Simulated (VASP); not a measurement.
Method: PBE GGA, VASP's PBE PAW potentials (set 64) (plane waves; VASP 6.6.1).

The input files of a VASP run:

### INCAR
```
# general
SYSTEM   =  ReS
PREC     =  Accurate
ENCUT    =  400
LREAL    =  F
LASPH    =  T
NELECT   =  12.5

# electronic loop
EDIFF    =  1E-6
NELM     =  100
ALGO     =  Normal
LMAXMIX  =  6

# smearing
ISMEAR   =  0
SIGMA    =  0.05

# functional
GGA      =  PE

# ions
ISIF     =  2

# output
LWAVE    =  F
LCHARG   =  F
```

### POSCAR
```
ReS
1
    0.0000000000     2.4911560000     2.4911560000
    2.4911560000     0.0000000000     2.4911560000
    2.4911560000     2.4911560000     0.0000000000
S Re
1 1
Direct
  0.0000000000   0.0000000000   0.0000000000
  0.5000000000   0.5000000000   0.5000000000
```

### KPOINTS
```
Automatic mesh
0
Gamma
8 8 8
0 0 0
```

POTCAR, in this order: S Re (PBE.64 set). Program: vasp_std.

The run wrote:

OSZICAR:
```
       N       E                     dE             d eps       ncg     rms          rms(c)
DAV:   1     0.232046992092E+02    0.23205E+02   -0.50236E+03   928   0.115E+03
DAV:   2    -0.175363027338E+02   -0.40741E+02   -0.38514E+02   938   0.236E+02
DAV:   3    -0.196484734464E+02   -0.21122E+01   -0.19274E+01  1068   0.551E+01
DAV:   4    -0.197301365205E+02   -0.81663E-01   -0.60955E-01  1024   0.614E+00
DAV:   5    -0.197317255613E+02   -0.15890E-02   -0.15835E-02   938   0.576E-01    0.255E+01
DAV:   6    -0.187868376479E+02    0.94489E+00   -0.55061E+00  1024   0.557E+01    0.826E+00
DAV:   7    -0.187452952480E+02    0.41542E-01   -0.20755E-01   964   0.735E+00    0.491E+00
DAV:   8    -0.187366952445E+02    0.86000E-02   -0.37723E-02   922   0.345E+00    0.481E-01
DAV:   9    -0.187363354159E+02    0.35983E-03   -0.30443E-03   922   0.646E-01    0.242E-01
DAV:  10    -0.187363302255E+02    0.51903E-05   -0.21254E-04   910   0.401E-01    0.375E-02
DAV:  11    -0.187363283779E+02    0.18476E-05   -0.73511E-06   868   0.255E-02    0.194E-02
DAV:  12    -0.187363279096E+02    0.46839E-06   -0.17887E-07   406   0.164E-02
   1 F= -.18736328E+02 E0= -.18735731E+02  d E =-.119300E-02
```

### OUTCAR
```
------------------------ aborting loop because EDIFF is reached ----------------------------------------
  FORCE on cell =-STRESS in cart. coord.  units (eV):
  Direction    XX          YY          ZZ          XY          YZ          ZX
  --------------------------------------------------------------------------------------
  Total       -7.8484473     -7.8484473     -7.8484473      0.0000000      0.0000000      0.0000000
  in kB     -406.6881883   -406.6881883   -406.6881883      0.0000000      0.0000000      0.0000000
  external PRESSURE =    -406.6881883 kB  Pullay stress =       0.0000000 kB
  volume of cell :       30.92
      direct lattice vectors                 reciprocal lattice vectors
     0.000000000  2.491156000  2.491156000    -0.200710032  0.200710032  0.200710032
     2.491156000  0.000000000  2.491156000     0.200710032 -0.200710032  0.200710032
     2.491156000  2.491156000  0.000000000     0.200710032  0.200710032 -0.200710032
 POSITION                                       TOTAL-FORCE (eV/Angst)
 -----------------------------------------------------------------------------------
      0.00000      0.00000      0.00000        -0.000000      0.000000      0.000000
      2.49116      2.49116      2.49116         0.000000     -0.000000     -0.000000
 -----------------------------------------------------------------------------------
    total drift:                                0.000000     -0.000000     -0.000000
  FREE ENERGIE OF THE ION-ELECTRON SYSTEM (eV)
  ---------------------------------------------------
  free  energy   TOTEN  =       -18.7363279096 eV

  energy  without entropy=      -18.7351349111  energy(sigma->0) =      -18.73573141
```
(Selected blocks of OUTCAR.)

The cell is charged, with a uniform compensating background.

The structure was generated: ReS was put into the rocksalt type (Fm-3m), which need not be its known phase. The cell was not relaxed at this level. The run is one of a series of settings (NELECT = 12.5 against the base run), some of them coarse on purpose.
